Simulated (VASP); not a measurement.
# Mg3CoO4 (Pm-3m) in VASP: a series of runs, part 2 of 2

VASP 6.6.1. Earlier steps stand in the parts before.

### Step 3. Single point, r2SCAN, collinear spin, ferromagnetic start

Input file POSCAR:

```
Mg3CoO4
1.0
    3.8000000000      0.0000000000      0.0000000000
    0.0000000000      3.8000000000      0.0000000000
    0.0000000000      0.0000000000      3.8000000000
Co Mg O
1 3 4
Direct
    0.0000000000      0.0000000000      0.0000000000
    0.0000000000      0.5000000000      0.5000000000
    0.5000000000      0.0000000000      0.5000000000
    0.5000000000      0.5000000000      0.0000000000
    0.5000000000      0.5000000000      0.5000000000
    0.5000000000      0.0000000000      0.0000000000
    0.0000000000      0.5000000000      0.0000000000
    0.0000000000      0.0000000000      0.5000000000
```

Input file INCAR.step1:

```
SYSTEM = Mg3CoO4
ALGO = Normal
EDIFF = 1E-5
ENCUT = 660
GGA = PE
GGA_COMPAT = .False.
ISMEAR = -1
ISPIN = 2
LASPH = .True.
LCHARG = .False.
LMAXMIX = 4
LREAL = .False.
LWAVE = .True.
MAGMOM = 1 0 0 0 0 0 0 0
NBANDS = 34
NELM = 200
PREC = Accurate
SIGMA = 0.1
```

Input file INCAR.step2:

```
SYSTEM = Mg3CoO4
ALGO = Normal
EDIFF = 1E-6
ENCUT = 660
GGA_COMPAT = .False.
ISIF = 2
ISMEAR = -1
ISPIN = 2
ISTART = 1
LASPH = .True.
LCHARG = .False.
LMAXMIX = 4
LMIXTAU = .True.
LORBIT = 11
LREAL = .False.
LWAVE = .False.
MAGMOM = 1 0 0 0 0 0 0 0
METAGGA = R2SCAN
NBANDS = 34
NELM = 200
PREC = Accurate
SIGMA = 0.1
```

Input file KPOINTS:

```
k-points
0
Gamma
  1 1 1
  0 0 0
```

Potentials or basis: VASP PAW PBE potentials, release 64 (Co, Mg, O).

The run is started by

```sh
> cat potpaw_PBE.64/Co/POTCAR potpaw_PBE.64/Mg/POTCAR potpaw_PBE.64/O/POTCAR > POTCAR
> cp INCAR.step1 INCAR
> mpirun -np 1 vasp_gam > vasp.out
> cp INCAR.step2 INCAR
> mpirun -np 1 vasp_gam > vasp.out
```

OUTCAR:

```text
SYSTEM = Mg3CoO4
   EDIFF = 1E-6
   ENCUT = 660
   ISIF = 2
   ISMEAR = -1
   ISPIN = 2
   ISTART = 1
   LASPH = .True.
   LORBIT = 11
   LREAL = .False.
   METAGGA = R2SCAN
   NELM = 200
   PREC = Accurate

 ion  position               nearest neighbor table
   1  0.000  0.000  0.000-   6 1.90   7 1.90   8 1.90   8 1.90   7 1.90   6 1.90   2 2.69   3 2.69
                             2 2.69   2 2.69   4 2.69   3 2.69   2 2.69   3 2.69   4 2.69   4 2.69
   2  0.000  0.500  0.500-   5 1.90   7 1.90   8 1.90   7 1.90   8 1.90   5 1.90   1 2.69   4 2.69
                             1 2.69   1 2.69   3 2.69   3 2.69   1 2.69   3 2.69   4 2.69   4 2.69
   3  0.500  0.000  0.500-   5 1.90   6 1.90   8 1.90   6 1.90   5 1.90   8 1.90   1 2.69   4 2.69
                             1 2.69   2 2.69   4 2.69   2 2.69   4 2.69   1 2.69   2 2.69   4 2.69
   4  0.500  0.500  0.000-   5 1.90   6 1.90   7 1.90   5 1.90   6 1.90   7 1.90   2 2.69   3 2.69
                             1 2.69   1 2.69   3 2.69   2 2.69   3 2.69   1 2.69   2 2.69   3 2.69
   5  0.500  0.500  0.500-   2 1.90   3 1.90   4 1.90   4 1.90   3 1.90   2 1.90
   6  0.500  0.000  0.000-   1 1.90   3 1.90   4 1.90   3 1.90   4 1.90   1 1.90
   7  0.000  0.500  0.000-   1 1.90   2 1.90   4 1.90   2 1.90   1 1.90   4 1.90
[... 299 lines left out ...]

  FREE ENERGIE OF THE ION-ELECTRON SYSTEM (eV)
  ---------------------------------------------------
  free  energy   TOTEN  =       -57.2068177518 eV

  energy  without entropy=      -56.9277553055  energy(sigma->0) =      -57.06728653

 total charge

# of ion       s       p       d       tot
------------------------------------------
    1        0.179   1.184   7.025   8.387
    2        0.064   0.495   0.048   0.607
    3        0.064   0.495   0.048   0.607
    4        0.064   0.495   0.048   0.607
    5        1.526   3.897   0.000   5.424
    6        1.518   3.879   0.000   5.397
    7        1.518   3.879   0.000   5.397
    8        1.518   3.879   0.000   5.397
--------------------------------------------------
tot          6.450  18.202   7.170  31.823

 magnetization (x)

# of ion       s       p       d       tot
------------------------------------------
    1        0.006   0.046   2.572   2.624
    2       -0.000  -0.001  -0.000  -0.002
    3       -0.000  -0.001  -0.000  -0.002
    4       -0.000  -0.001  -0.000  -0.002
    5        0.001   0.051   0.000   0.052
    6        0.017   0.047   0.000   0.065
    7        0.017   0.047   0.000   0.065
    8        0.017   0.047   0.000   0.065
--------------------------------------------------
tot          0.058   0.235   2.571   2.864
```

OSZICAR.step1:

```text
N       E                     dE             d eps       ncg     rms          rms(c)
DAV:   1     0.503507444030E+03    0.50351E+03   -0.23924E+04   168   0.170E+03
DAV:   2     0.181762470711E+02   -0.48533E+03   -0.40510E+03   170   0.390E+02
[... 21 lines left out ...]
DAV:  24    -0.354322779334E+02   -0.21263E-02   -0.11874E-03   144   0.245E-01    0.955E-01
DAV:  25    -0.354318491591E+02    0.42877E-03   -0.79343E-05   136   0.599E-02    0.803E-01
DAV:  26    -0.354305998273E+02    0.12493E-02   -0.33321E-04   144   0.147E-01    0.214E-01
DAV:  27    -0.354305713151E+02    0.28512E-04   -0.13575E-04   156   0.781E-02    0.338E-02
DAV:  28    -0.354305840010E+02   -0.12686E-04   -0.21766E-05   108   0.282E-02    0.400E-02
DAV:  29    -0.354305834139E+02    0.58709E-06   -0.23388E-06    68   0.114E-02
   1 F= -.35430583E+02 E0= -.35283887E+02  d E =-.293393E+00  mag=     2.8355
```

Wall time 99 s (1 thread of Intel Xeon 8481C, shared host); peak memory 0.21 GiB.

What came out:

```yaml
Free_energy: -57.2068 eV
Pressure: 123.9 GPa
Net_moment: 2.90 μB per cell
Site_moments: Co +2.62; Mg -0.00; O +0.05, +0.07 (each value once) μB
Valence_electrons_inside_the_program's_atomic_spheres: Co 8.39; Mg 0.61; O 5.42, 5.40 (each value once)
```

Levels at points of the mesh, in eV from the Fermi level:
Spin up:
```
           k point  band 18  band 19  band 20  band 21  band 22  band 23  band 24  band 25
(0.00, 0.00, 0.00)    -1.89    -0.41    -0.41    -0.41     8.42    11.14    11.14    11.14
```
Spin down:
```csv
k point,band 17,band 18,band 19,band 20,band 21,band 22
"(0.00, 0.00, 0.00)",-0.13,-0.13,-0.13,3.79,3.79,8.71
```

Caveat: the k points lie up to 1.65 Å⁻¹ apart, too coarse for converged energies, forces and pressures; the PAW data sets were made with another functional, which shifts forces and pressure a little; a cell with one magnetic atom can't hold antiferromagnetic order, which such compounds often take.

### Step 4. Single point, r2SCAN, collinear spin, ferromagnetic start

POSCAR is that of step 3.

Input file INCAR.step1:

```
ALGO = Normal ; EDIFF = 1E-5
ENCUT = 660 ; GGA = PE
GGA_COMPAT = False ; ISMEAR = -1
ISPIN = 2 ; LASPH = True
LCHARG = False ; LMAXMIX = 4
LREAL = False ; LWAVE = True
MAGMOM = 1 0 0 0 0 0 0 0 ; NBANDS = 34
NELM = 200 ; PREC = Accurate
SIGMA = 0.1
```

Input file INCAR.step2:

```
ALGO = Normal ; EDIFF = 1E-6
ENCUT = 660 ; GGA_COMPAT = False
ISIF = 2 ; ISMEAR = -1
ISPIN = 2 ; ISTART = 1
LASPH = True ; LCHARG = True
LELF = True ; LMAXMIX = 4
LMIXTAU = True ; LORBIT = 11
LREAL = False ; LVHAR = True
LWAVE = False ; MAGMOM = 1 0 0 0 0 0 0 0
METAGGA = R2SCAN ; NBANDS = 34
NELM = 200 ; PREC = Accurate
SIGMA = 0.1
```

Input file KPOINTS:

```
k-points
0
Gamma
  1 1 1
```

The run is started by

```sh
> cat potpaw_PBE.64/Co/POTCAR potpaw_PBE.64/Mg/POTCAR potpaw_PBE.64/O/POTCAR > POTCAR
> cp INCAR.step1 INCAR
> mpirun -np 1 vasp_gam > vasp.out
> cp INCAR.step2 INCAR
> mpirun -np 1 vasp_gam > vasp.out
```

Run time: 84 s. Hardware: 1 thread of Intel Xeon 8481C, shared host; peak memory 0.21 GiB.

It converged, with:

```
Free energy                                           : -57.2068 eV
Pressure                                              : 123.9 GPa
Net moment                                            : 2.90 μB per cell
Site moments                                          : Co +2.62; Mg -0.00; O +0.05, +0.07 (each value once) μB
Valence electrons inside the program's atomic spheres : Co 8.39; Mg 0.61; O 5.42, 5.40 (each value once)
```

Levels at points of the mesh, in eV from the Fermi level:
Spin up:
| k point | band 17 | band 18 | band 19 | band 20 | band 21 | band 22 | band 23 | band 24 | band 25 | band 26 |
| --- | --- | --- | --- | --- | --- | --- | --- | --- | --- | --- |
| (0.00, 0.00, 0.00) | -1.89 | -1.89 | -0.41 | -0.41 | -0.41 | 8.42 | 11.14 | 11.14 | 11.14 | 12.88 |
Spin down:
```
           k point  band 16  band 17  band 18  band 19  band 20  band 21  band 22  band 23
(0.00, 0.00, 0.00)    -0.22    -0.13    -0.13    -0.13     3.79     3.79     8.71    11.38
```

Caveat: the k points lie up to 1.65 Å⁻¹ apart, too coarse for converged energies, forces and pressures; the PAW data sets were made with another functional, which shifts forces and pressure a little; a cell with one magnetic atom can't hold antiferromagnetic order, which such compounds often take.

### Step 5. Single point, r2SCAN, collinear spin, ferromagnetic start

POSCAR is that of step 4.

Input file INCAR.step1:

```
SYSTEM = Mg3CoO4
PREC     = Accurate       ! precision mode
ENCUT    = 660            ! plane-wave cutoff, eV
ISMEAR   = -1             ! smearing method
SIGMA    = 0.1            ! smearing width, eV
LREAL    = .False.        ! projectors in reciprocal space
LASPH    = .True.         ! aspherical terms in the spheres
NELM     = 200            ! most SCF steps
ISPIN    = 2              ! spin polarisation
MAGMOM   = 3 0 0 0 0 0 0 0 ! initial moments
LMAXMIX  = 4              ! l up to which the mixer works
NBANDS   = 34             ! bands
GGA      = PE             ! functional
ALGO     = Normal         ! electronic algorithm
EDIFF    = 1E-5           ! SCF threshold, eV
LWAVE    = .True.         ! write WAVECAR
LCHARG   = .False.        ! write CHGCAR
GGA_COMPAT= .False.
```

Input file INCAR.step2:

```
SYSTEM = Mg3CoO4
PREC     = Accurate       ! precision mode
ENCUT    = 660            ! plane-wave cutoff, eV
EDIFF    = 1E-6           ! SCF threshold, eV
ISMEAR   = -1             ! smearing method
SIGMA    = 0.1            ! smearing width, eV
LREAL    = .False.        ! projectors in reciprocal space
LASPH    = .True.         ! aspherical terms in the spheres
NELM     = 200            ! most SCF steps
ALGO     = Normal         ! electronic algorithm
ISIF     = 2              ! what is computed and relaxed
LWAVE    = .False.        ! write WAVECAR
LCHARG   = .False.        ! write CHGCAR
ISPIN    = 2              ! spin polarisation
MAGMOM   = 3 0 0 0 0 0 0 0 ! initial moments
LORBIT   = 11             ! projections on sites
LMAXMIX  = 4              ! l up to which the mixer works
METAGGA  = R2SCAN         ! meta-GGA
LMIXTAU  = .True.       
NBANDS   = 34             ! bands
ISTART   = 1            
GGA_COMPAT= .False.
```

Input file KPOINTS:

```
regular mesh
0
Gamma
  1 1 1
  0 0 0
```

The run is started by

```sh
> cat potpaw_PBE.64/Co/POTCAR potpaw_PBE.64/Mg/POTCAR potpaw_PBE.64/O/POTCAR > POTCAR
> cp INCAR.step1 INCAR
> mpirun -np 1 vasp_gam > vasp.out
> cp INCAR.step2 INCAR
> mpirun -np 1 vasp_gam > vasp.out
```

It took 1.8 min on 1 thread of Intel Xeon (Emerald Rapids), shared host; peak memory 0.21 GiB.

Results (log left out):

```yaml
Free_energy: -57.2068 eV
Pressure: 123.9 GPa
Net_moment: 2.90 μB per cell
Site_moments: Co +2.62; Mg -0.00; O +0.05, +0.07 (each value once) μB
Valence_electrons_inside_the_program's_atomic_spheres: Co 8.39; Mg 0.61; O 5.42, 5.40 (each value once)
```

Levels at points of the mesh, in eV from the Fermi level:
Spin up:
```
           k point  band 18  band 19  band 20  band 21  band 22  band 23  band 24  band 25
(0.00, 0.00, 0.00)    -1.89    -0.41    -0.41    -0.41     8.42    11.14    11.14    11.14
```
Spin down:
```csv
k point,band 17,band 18,band 19,band 20,band 21,band 22
"(0.00, 0.00, 0.00)",-0.13,-0.13,-0.13,3.79,3.79,8.71
```

Caveat: the k points lie up to 1.65 Å⁻¹ apart, too coarse for converged energies, forces and pressures; the PAW data sets were made with another functional, which shifts forces and pressure a little; a cell with one magnetic atom can't hold antiferromagnetic order, which such compounds often take.
